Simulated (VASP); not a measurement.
VASP runs on PdIn (CsCl type) share one base input (PBE GGA, plane waves, VASP's PBE PAW potentials (set 64)) and change the settings named in each case.

File POSCAR:
```
PdIn
1
    3.2794300000     0.0000000000     0.0000000000
    0.0000000000     3.2865290000     0.0000000000
    0.0000000000     0.0000000000     3.1834760000
In Pd
1 1
Direct
  0.5000000000   0.5000000000   0.5000000000
  0.0262660000   0.0000000000   0.0000000000
```

**INCAR**
```
ENCUT=400
LWAVE=.FALSE.
NELM=100
LREAL=.FALSE.   # projection in real space or not
ISMEAR=1   # Methfessel-Paxton
EDIFF=1E-6   # SCF stop (eV)
LMAXMIX=4   # l cut-off of mixed one-centre charges
LASPH=.TRUE.   # aspherical one-centre terms
SYSTEM=PdIn
SIGMA=0.1   # width (eV)
ALGO=Normal
ISIF=2   # forces and stress, cell fixed
PREC=Accurate
GGA=PE   # PBE
LCHARG=.FALSE.
```

**KPOINTS**
```
Regular mesh
0
gamma
  10 10 10
0 0 0
```

POTCAR, in this order: In_d Pd (PBE.64 set). Program: vasp_std.

```csv
change,E(σ→0) (eV/atom),pressure (GPa),largest force (eV/Å),−TS (eV)
base run,-4.3454,7.05,0.415,-0.0004
"GGA removed, LMIXTAU = .TRUE., METAGGA = R2SCAN",-23.3081,?,?,?
GGA = 91,-4.3690,7.52,0.413,-0.0004
GGA = RE,-3.9277,9.59,0.431,-0.0004
GGA = RP,-3.8239,?,?,-0.0004
IVDW = 11,-4.7798,2.61,0.397,-0.0004
GGA = PS,-4.9915,0.25,0.375,-0.0003
```

What belongs in the gaps?

- GGA = RP, pressure (GPa): 10.58
- GGA = RP, largest force (eV/Å): 0.438
- GGA removed, LMIXTAU = .TRUE., METAGGA = R2SCAN, pressure (GPa): 3.35
- GGA removed, LMIXTAU = .TRUE., METAGGA = R2SCAN, largest force (eV/Å): 0.401
- GGA removed, LMIXTAU = .TRUE., METAGGA = R2SCAN, −TS (eV): -0.0002

Energies of different potentials or functionals have different zeros. Unless said otherwise, spin-orbit coupling is left out, though it shifts the bands of the heavy elements here.

Left out are runs that ran out of time, are held back, or changed the cell or the kind of run, fixed moments of cells without a moment, rows past the twelfth, gaps on odd meshes, pressures of charged cells and columns that move by less than the noise.

The compound is PdIn in the CsCl type structure. The cell was not relaxed at this level, it is distorted from the ideal structure. The electron count is odd and the run is not spin-polarised, which forces a metal.
